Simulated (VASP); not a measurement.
# LaN (Pm-3m) in VASP: notebook

The runs below take LaN through single point, relaxation of cell and atoms, with PBE, LDA, r2SCAN, PBEsol.

All numbers are computed with VASP 6.6.1; they aren't measurements. Logs are shortened: lines on timing, memory, paths and dates and some standing lists are left out, and cuts for length are marked.

## (1) The cell of the first run

Symmetry: Pm-3m, No. 221, cubic system. Conventional cell: a = 3.166 Å, b = 3.166 Å, c = 3.166 Å, α = 90.00°, β = 90.00°, γ = 90.00°. La (site symmetry m-3m) has 8 N at 2.74 Å and 6 La at 3.17 Å within 3.6 Å. Within 3.6 Å of N (site symmetry m-3m) lie 8 La at 2.74 Å and 6 N at 3.17 Å.

## (2) Single point, PBE

INCAR reads:

```
PREC = Accurate ; ENCUT = 600
EDIFF = 1E-6 ; ISMEAR = -1
SIGMA = 0.02 ; LREAL = False
LASPH = True ; NELM = 200
ALGO = Normal ; ISIF = 2
LWAVE = False ; LCHARG = False
GGA = PE ; NBANDS = 15
GGA_COMPAT = False ; LMAXMIX = 6
```

KPOINTS reads:

```
Automatic mesh
0
Gamma
  8 8 8
```

POSCAR reads:

```
LaN
1.0
    3.1661152828      0.0000000000      0.0000000000
    0.0000000000      3.1661152828      0.0000000000
    0.0000000000      0.0000000000      3.1661152828
La N
1 1
Direct
    0.0000000000      0.0000000000      0.0000000000
    0.5000000000      0.5000000000      0.5000000000
```

Potentials or basis: VASP PAW PBE potentials, release 64 (La, N).

Command:

```
cat potpaw_PBE.64/La/POTCAR potpaw_PBE.64/N/POTCAR > POTCAR
mpirun -np 1 vasp_std > vasp.out
```

OUTCAR:

```text
PREC = Accurate
   ENCUT = 600
   EDIFF = 1E-6
   ISMEAR = -1
   LREAL = False
   LASPH = True
   NELM = 200
   ISIF = 2
   GGA = PE

 ion  position               nearest neighbor table
   1  0.000  0.000  0.000-
   2  0.500  0.500  0.500-

  LATTYP: Found a simple cubic cell.
 ALAT       =     3.1661152828

  Lattice vectors:

 A1 = (   3.1661152828,   0.0000000000,   0.0000000000)
 A2 = (   0.0000000000,   3.1661152828,   0.0000000000)
 A3 = (   0.0000000000,   0.0000000000,   3.1661152828)

Analysis of symmetry for initial positions (statically):
=====================================================================
 Subroutine PRICEL returns:
 Original cell was already a primitive cell.

 Routine SETGRP: Setting up the symmetry group for a
 simple cubic supercell.

 Subroutine GETGRP returns: Found 48 space group operations
 (whereof 48 operations were pure point group operations)
 out of a pool of 48 trial point group operations.

The static configuration has the point symmetry O_h .

Analysis of symmetry for dynamics (positions and initial velocities):
=====================================================================
 Subroutine PRICEL returns:
 Original cell was already a primitive cell.

 Routine SETGRP: Setting up the symmetry group for a
 simple cubic supercell.

 Subroutine GETGRP returns: Found 48 space group operations
 (whereof 48 operations were pure point group operations)
 out of a pool of 48 trial point group operations.

The dynamic configuration has the point symmetry O_h .

 Subroutine INISYM returns: Found 48 space group operations
 (whereof 48 operations are pure point group operations),
 and found     1 'primitive' translations

----------------------------------------------------------------------------------------

                                     Primitive cell

  volume of cell :      31.7380

  direct lattice vectors                    reciprocal lattice vectors
     3.166115283  0.000000000  0.000000000     0.315844469  0.000000000  0.000000000
     0.000000000  3.166115283  0.000000000     0.000000000  0.315844469  0.000000000
     0.000000000  0.000000000  3.166115283     0.000000000  0.000000000  0.315844469

  length of vectors
     3.166115283  3.166115283  3.166115283     0.315844469  0.315844469  0.315844469
[... 74 lines left out ...]
   ICHARG =      2    charge: 1-file 2-atom 10-const
   ISPIN  =      1    spin polarized calculation?
   LNONCOLLINEAR =      F non collinear calculations
   LSORBIT =      F    spin-orbit coupling
   LASPH  =      T    aspherical Exc in radial PAW
   ENCUT  =  600.0 eV  44.10 Ry    6.64 a.u.   6.32  6.32  6.32*2*pi/ulx,y,z
   NELM   =    200;   NELMIN=  2; NELMDL= -5     # of ELM steps
   EDIFF  = 0.1E-05   stopping-criterion for ELM
   LREAL  =      F    real-space projection
[... 7 lines left out ...]
   TEBEG  =    0.0;   TEEND  =   0.0 temperature during run
   PSTRESS=    0.0 pullay stress
   NELECT =      16.0000    total number of electrons
   NUPDOWN=      -1.0000    fix difference up-down
   EMIN   =  10.00;   EMAX   =-10.00  energy-range for DOS
   EFERMI =   0.00;   METHOD = LEGACY
   ISMEAR =    -1;   SIGMA  =   0.02  broadening in eV -4-tet -1-fermi 0-gaus
   EFERMI_NEDOS =   21; number of points for ismear=-14 and -15
   IALGO  =     38    algorithm
   IMIX   =      4    mixing-type and parameters
     AMIX     =   0.40;   BMIX     =  1.00
     AMIX_MAG =   1.60;   BMIX_MAG =  1.00
  volume/ion in A,a.u.               =      15.87       107.09
  Fermi-wavevector in a.u.,A,eV,Ry     =   1.302931  2.462183 23.097649  1.697629
  Thomas-Fermi vector in A             =   2.433967
   LORBIT       =      0    0 simple, 1 ext, 2 COOP (PROOUT), +10 PAW based schemes
   GGA     = PE    functional components
   LHFCALC =     F    Hartree Fock is set to
   AEXX    =    0.0000 exact exchange contribution
   IVDW    =     0    specifies the selected vdW correction
   LEPSILON=     F    determine dielectric tensor
   LRPA    =     F    only Hartree local field effects (RPA)
 non-spin polarized calculation
  energy-cutoff  :      600.00
  volume of cell :       31.74
 maximum number of plane-waves:      1074
 NGX is ok and might be reduce to    28
   NGX = 13   NGY = 13   NGZ = 13

 number of electron      15.9999999 magnetization

 Free energy of the ion-electron system (eV)
  ---------------------------------------------------
  ext. energy  EPLUGINS =         0.00000000
  ---------------------------------------------------
  free energy    TOTEN  =       -14.67502636 eV

  energy without entropy =      -14.67457310  energy(sigma->0) =      -14.67479973

 E-fermi :  10.0607     XC(G=0): -11.5594

 val. band max:        9.9859018162   @ k =   0.1250   0.1250   0.0000
 cond. band min:      10.1023931902   @ k =   0.1250   0.0000   0.0000
 fundamental gap:      0.1164913741
 Fermi energy:        10.0607071245

 k-point     1 :       0.0000    0.0000    0.0000
  band No.  band energies     occupation
      1     -22.1507      2.00000
      2      -4.4794      2.00000
      3      -4.4794      2.00000
      4      -4.4794      2.00000
      5      -2.3147      2.00000
      6       9.5104      2.00000
      7       9.5104      2.00000
      8      10.2641      0.00008
      9      10.2641      0.00008
     10      10.2641      0.00008
     11      13.2940      0.00000
     12      13.2940      0.00000
     13      13.2940      0.00000
     14      13.9277      0.00000
[... 401 lines left out ...]
      2      -6.8914      2.00000
      3      -6.3875      2.00000
      4      -4.2874      2.00000
      5      -1.7645      2.00000
      6       8.0413      2.00000
      7       8.3444      2.00000
      8       9.4563      2.00000
      9      12.4641      0.00000
     10      13.2261      0.00000
     11      13.2286      0.00000
     12      13.5863      0.00000
     13      13.8017      0.00000
     14      13.9057      0.00000
     15      13.9605      0.00000

 [... further k-points ...]
[... 5 lines left out ...]
  --------------------------------------------------------------------------------------
  -------------------------------------------------------------------------------------
  Total        0.0663554      0.0663554      0.0663554      0.0000000      0.0000000     -0.0000000
  in kB        3.3497041      3.3497041      3.3497041      0.0000000      0.0000000     -0.0000000
  external PRESSURE =       3.3497041 kB  Pullay stress =       0.0000000 kB

 VOLUME and BASIS-vectors are now :
 -----------------------------------------------------------------------------
  energy-cutoff  :      600.00
  volume of cell :       31.74
      direct lattice vectors                 reciprocal lattice vectors
     3.166115283  0.000000000  0.000000000     0.315844469  0.000000000  0.000000000
     0.000000000  3.166115283  0.000000000     0.000000000  0.315844469  0.000000000
     0.000000000  0.000000000  3.166115283     0.000000000  0.000000000  0.315844469

 POSITION                                       TOTAL-FORCE (eV/Angst)
 -----------------------------------------------------------------------------------
      0.00000      0.00000      0.00000         0.000000      0.000000      0.000000
      1.58306      1.58306      1.58306         0.000000      0.000000      0.000000
 -----------------------------------------------------------------------------------
    total drift:                                0.000000      0.000000      0.000000

  FREE ENERGIE OF THE ION-ELECTRON SYSTEM (eV)
  ---------------------------------------------------
  free  energy   TOTEN  =       -14.6750263630 eV

  energy  without entropy=      -14.6745730977  energy(sigma->0) =      -14.67479973
```

stdout:

```text
POSCAR found type information on POSCAR LaN
 POSCAR found :  2 types and       2 ions
 scaLAPACK will be used
 LDA part: xc-table for (Slater+PW92), standard interpolation
 POSCAR, INCAR and KPOINTS ok, starting setup
 FFT: planning ... GRIDC
 FFT: planning ... GRID_SOFT
 FFT: planning ... GRID
 WAVECAR not read
 entering main loop
```

Wall time 19 s (1 thread of Intel Xeon 6975P-C (Granite Rapids), shared host); peak memory 0.18 GiB.

Results:

```
Free energy            : -14.6750 eV
Pressure               : 0.3 GPa
Band gap on the k mesh : zero (bands 8 and 9 overlap by 0.30 eV)
```

Caveat: spin-orbit coupling is left out, which moves the levels of the heavy elements.

## (3) Single point, LDA

INCAR reads:

```
SYSTEM = LaN
PREC     = Accurate       ! precision mode
ENCUT    = 600            ! plane-wave cutoff, eV
EDIFF    = 1E-6           ! SCF threshold, eV
ISMEAR   = -1             ! smearing method
SIGMA    = 0.02           ! smearing width, eV
LREAL    = .False.        ! projectors in reciprocal space
LASPH    = .True.         ! aspherical terms in the spheres
NELM     = 200            ! most SCF steps
ALGO     = Normal         ! electronic algorithm
ISIF     = 2              ! what is computed and relaxed
LWAVE    = .False.        ! write WAVECAR
LCHARG   = .False.        ! write CHGCAR
GGA      = CA             ! functional
NBANDS   = 15             ! bands
GGA_COMPAT= .False.      
LMAXMIX  = 6              ! l up to which the mixer works
```

KPOINTS reads:

```
Automatic mesh
0
Gamma
  8 8 8
  0 0 0
```

POSCAR is that of step 2.

Potentials or basis: VASP PAW LDA potentials, release 64 (La, N).

Command:

```
cat potpaw_LDA.64/La/POTCAR potpaw_LDA.64/N/POTCAR > POTCAR
mpirun -np 1 vasp_std > vasp.out
```

OUTCAR:

```text
SYSTEM = LaN
   PREC = Accurate
   ENCUT = 600
   EDIFF = 1E-6
   ISMEAR = -1
   LREAL = .False.
   LASPH = .True.
   NELM = 200
   ISIF = 2
   GGA = CA

 ion  position               nearest neighbor table
   1  0.000  0.000  0.000-
   2  0.500  0.500  0.500-

  LATTYP: Found a simple cubic cell.
 ALAT       =     3.1661152828

  Lattice vectors:

 A1 = (   3.1661152828,   0.0000000000,   0.0000000000)
 A2 = (   0.0000000000,   3.1661152828,   0.0000000000)
 A3 = (   0.0000000000,   0.0000000000,   3.1661152828)

Analysis of symmetry for initial positions (statically):
=====================================================================
 Subroutine PRICEL returns:
 Original cell was already a primitive cell.

 Routine SETGRP: Setting up the symmetry group for a
 simple cubic supercell.

 Subroutine GETGRP returns: Found 48 space group operations
 (whereof 48 operations were pure point group operations)
 out of a pool of 48 trial point group operations.

The static configuration has the point symmetry O_h .

Analysis of symmetry for dynamics (positions and initial velocities):
=====================================================================
 Subroutine PRICEL returns:
 Original cell was already a primitive cell.

 Routine SETGRP: Setting up the symmetry group for a
 simple cubic supercell.

 Subroutine GETGRP returns: Found 48 space group operations
 (whereof 48 operations were pure point group operations)
 out of a pool of 48 trial point group operations.

The dynamic configuration has the point symmetry O_h .

 Subroutine INISYM returns: Found 48 space group operations
 (whereof 48 operations are pure point group operations),
 and found     1 'primitive' translations

----------------------------------------------------------------------------------------

                                     Primitive cell

  volume of cell :      31.7380

  direct lattice vectors                    reciprocal lattice vectors
     3.166115283  0.000000000  0.000000000     0.315844469  0.000000000  0.000000000
     0.000000000  3.166115283  0.000000000     0.000000000  0.315844469  0.000000000
     0.000000000  0.000000000  3.166115283     0.000000000  0.000000000  0.315844469

  length of vectors
     3.166115283  3.166115283  3.166115283     0.315844469  0.315844469  0.315844469

  position of ions in fractional coordinates (direct lattice)
     0.000000000  0.000000000  0.000000000
     0.500000000  0.500000000  0.500000000

  ion indices of the primitive-cell ions
   primitive index   ion index
                 1           1
                 2           2

----------------------------------------------------------------------------------------

 KPOINTS: Automatic mesh

Automatic generation of k-mesh.
 Grid dimensions read from file:
 generate k-points for:    8    8    8

 Generating k-lattice:

  Cartesian coordinates                     Fractional coordinates (reciprocal lattice)
     0.039480559  0.000000000  0.000000000     0.125000000  0.000000000  0.000000000
     0.000000000  0.039480559  0.000000000     0.000000000  0.125000000  0.000000000
     0.000000000  0.000000000  0.039480559     0.000000000  0.000000000  0.125000000

  Length of vectors
     0.039480559  0.039480559  0.039480559

  Shift w.r.t. Gamma in fractional coordinates (k-lattice)
     0.000000000  0.000000000  0.000000000

 Subroutine IBZKPT returns following result:
 ===========================================

 Found     35 irreducible k-points:

 Following reciprocal coordinates:
            Coordinates               Weight
  0.000000  0.000000  0.000000      1.000000
  0.125000  0.000000  0.000000      6.000000
  0.250000  0.000000  0.000000      6.000000
  0.375000  0.000000  0.000000      6.000000
  0.500000  0.000000  0.000000      3.000000
  0.125000  0.125000  0.000000     12.000000
[... 16 lines left out ...]
  0.375000  0.375000  0.125000     24.000000
  0.500000  0.375000  0.125000     24.000000
 [... further k-points ...]
   k-points           NKPTS =     35   k-points in BZ     NKDIM =     35   number of bands    NBANDS=     15
   number of dos      NEDOS =    301   number of ions     NIONS =      2
   total plane-waves  NPLWV =  21952
   dimension x,y,z NGX =    28 NGY =   28 NGZ =   28
   dimension x,y,z NGXF=    56 NGYF=   56 NGZF=   56
   ions per type =               1   1
   NGX,Y,Z   is equivalent  to a cutoff of  14.70, 14.70, 14.70 a.u.
   NGXF,Y,Z  is equivalent  to a cutoff of  29.40, 29.40, 29.40 a.u.
 SYSTEM =  LaN
   PREC   = accura    normal or accurate (medium, high low for compatibility)
   ISTART =      0    job   : 0-new  1-cont  2-samecut
   ICHARG =      2    charge: 1-file 2-atom 10-const
   ISPIN  =      1    spin polarized calculation?
   LNONCOLLINEAR =      F non collinear calculations
   LSORBIT =      F    spin-orbit coupling
   LASPH  =      T    aspherical Exc in radial PAW
   ENCUT  =  600.0 eV  44.10 Ry    6.64 a.u.   6.32  6.32  6.32*2*pi/ulx,y,z
   NELM   =    200;   NELMIN=  2; NELMDL= -5     # of ELM steps
   EDIFF  = 0.1E-05   stopping-criterion for ELM
   LREAL  =      F    real-space projection
[... 7 lines left out ...]
   TEBEG  =    0.0;   TEEND  =   0.0 temperature during run
   PSTRESS=    0.0 pullay stress
   NELECT =      16.0000    total number of electrons
   NUPDOWN=      -1.0000    fix difference up-down
   EMIN   =  10.00;   EMAX   =-10.00  energy-range for DOS
   EFERMI =   0.00;   METHOD = LEGACY
   ISMEAR =    -1;   SIGMA  =   0.02  broadening in eV -4-tet -1-fermi 0-gaus
   EFERMI_NEDOS =   21; number of points for ismear=-14 and -15
   IALGO  =     38    algorithm
   IMIX   =      4    mixing-type and parameters
     AMIX     =   0.40;   BMIX     =  1.00
     AMIX_MAG =   1.60;   BMIX_MAG =  1.00
  volume/ion in A,a.u.               =      15.87       107.09
  Fermi-wavevector in a.u.,A,eV,Ry     =   1.302931  2.462183 23.097649  1.697629
  Thomas-Fermi vector in A             =   2.433967
   LORBIT       =      0    0 simple, 1 ext, 2 COOP (PROOUT), +10 PAW based schemes
   GGA     = CA    functional components
   LHFCALC =     F    Hartree Fock is set to
   AEXX    =    0.0000 exact exchange contribution
   IVDW    =     0    specifies the selected vdW correction
   LEPSILON=     F    determine dielectric tensor
   LRPA    =     F    only Hartree local field effects (RPA)
 non-spin polarized calculation
  energy-cutoff  :      600.00
  volume of cell :       31.74
 maximum number of plane-waves:      1074
 NGX is ok and might be reduce to    28
   NGX = 13   NGY = 13   NGZ = 13

 number of electron      16.0000000 magnetization

 Free energy of the ion-electron system (eV)
  ---------------------------------------------------
  ext. energy  EPLUGINS =         0.00000000
  ---------------------------------------------------
  free energy    TOTEN  =       -16.49196118 eV

  energy without entropy =      -16.49152517  energy(sigma->0) =      -16.49174317

 E-fermi :   9.8075     XC(G=0): -11.8501

 val. band max:        9.7337549806   @ k =   0.1250   0.1250   0.0000
 cond. band min:       9.8499231315   @ k =   0.1250   0.0000   0.0000
 fundamental gap:      0.1161681509
 Fermi energy:         9.8075045902

 k-point     1 :       0.0000    0.0000    0.0000
  band No.  band energies     occupation
      1     -22.2291      2.00000
      2      -4.5510      2.00000
      3      -4.5510      2.00000
      4      -4.5510      2.00000
      5      -2.3322      2.00000
      6       9.1965      2.00000
      7       9.1965      2.00000
      8      10.0102      0.00008
      9      10.0102      0.00008
     10      10.0102      0.00008
     11      12.8959      0.00000
     12      12.8959      0.00000
     13      12.8959      0.00000
     14      13.5252      0.00000
     15      13.9031      0.00000
[... 397 lines left out ...]
 k-point    24 :       0.5000    0.3750    0.1250
  band No.  band energies     occupation
      1     -21.4212      2.00000
      2      -7.0175      2.00000
      3      -6.5065      2.00000
      4      -4.3538      2.00000
      5      -1.7660      2.00000
      6       7.7861      2.00000
      7       8.0938      2.00000
      8       9.2012      2.00000
      9      12.1376      0.00000
     10      12.8359      0.00000
     11      12.8530      0.00000
     12      13.2264      0.00000
     13      13.4025      0.00000
     14      13.5616      0.00000
     15      13.5710      0.00000

 [... further k-points ...]
[... 5 lines left out ...]
  --------------------------------------------------------------------------------------
  -------------------------------------------------------------------------------------
  Total       -1.6612272     -1.6612272     -1.6612272     -0.0000000      0.0000000      0.0000000
  in kB      -83.8608840    -83.8608840    -83.8608840     -0.0000000      0.0000000      0.0000000
  external PRESSURE =     -83.8608840 kB  Pullay stress =       0.0000000 kB

 VOLUME and BASIS-vectors are now :
 -----------------------------------------------------------------------------
  energy-cutoff  :      600.00
  volume of cell :       31.74
      direct lattice vectors                 reciprocal lattice vectors
     3.166115283  0.000000000  0.000000000     0.315844469  0.000000000  0.000000000
     0.000000000  3.166115283  0.000000000     0.000000000  0.315844469  0.000000000
     0.000000000  0.000000000  3.166115283     0.000000000  0.000000000  0.315844469

 POSITION                                       TOTAL-FORCE (eV/Angst)
 -----------------------------------------------------------------------------------
      0.00000      0.00000      0.00000         0.000000      0.000000      0.000000
      1.58306      1.58306      1.58306         0.000000      0.000000      0.000000
 -----------------------------------------------------------------------------------
    total drift:                                0.000000      0.000000      0.000000

  FREE ENERGIE OF THE ION-ELECTRON SYSTEM (eV)
  ---------------------------------------------------
  free  energy   TOTEN  =       -16.4919611767 eV

  energy  without entropy=      -16.4915251669  energy(sigma->0) =      -16.49174317
```

It took 16 s on 1 thread of Intel Xeon 6975P-C (Granite Rapids), shared host; peak memory 0.16 GiB.

Results:

```yaml
Free_energy: -16.4920 eV
Pressure: -8.4 GPa
Band_gap_on_the_k_mesh: zero (bands 8 and 9 overlap by 0.36 eV)
```

Levels at points of the mesh, in eV from the Fermi level:
```
           k point  band 4  band 5  band 6  band 7  band 8  band 9  band 10  band 11  band 12  band 13
(0.00, 0.00, 0.00)  -14.36  -12.14   -0.61   -0.61    0.20    0.20     0.20     3.09     3.09     3.09
(0.50, 0.00, 0.00)  -13.97  -10.16   -3.35   -1.00   -1.00    0.50     2.32     2.84     3.24     3.24
(0.50, 0.50, 0.00)  -13.68  -11.94   -0.98   -0.98   -0.20    1.60     2.97     3.13     3.13     3.59
(0.50, 0.50, 0.50)  -16.18  -11.08   -4.26   -4.26   -4.26    3.23     3.23     3.23     3.66     3.73
```

Caveat: the cell stands under tension; spin-orbit coupling is left out, which moves the levels of the heavy elements.

(Part 1 of 2 ends here.)
